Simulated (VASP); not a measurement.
Data:

```yaml
crystal:
  lattice:
    - [1.67558, 0.96740, 5.87601]
    - [-1.67558, 0.96740, 5.87601]
    - [0.00000, -1.93480, 5.87601]
  atoms:
    - { symbol: Sr, position: [0.00000, 0.00000, 0.00000] }
    - { symbol: Zr, position: [0.50000, 0.50000, 0.50000] }
    - { symbol: N, position: [0.76651, 0.76651, 0.76651] }
    - { symbol: N, position: [0.23349, 0.23349, 0.23349] }
```

Calculation: PBEsol GGA with spin-orbit coupling, VASP's PBE PAW potentials (set 64) (plane waves; VASP 6.6.1). Numerical set-up: 520 eV cut-off, 7×7×7 Γ-centred mesh, Gaussian smearing of 0.050 eV, potentials Sr_sv Zr_sv N.

Task: What does the run give for the energy per atom (σ→0), band gap (over mesh and band path) with the smallest direct gap where there is one?

Result: 
The band gap (over mesh and band path) is 0.14 eV and the smallest direct gap (over mesh and band path) is 0.61 eV. The energy per atom (σ→0) comes out as -8.524 eV/atom.

The structure comes from a computed database's SrZrN2 entry (R-3m); how it stands against other phases isn't given here. It was relaxed first.
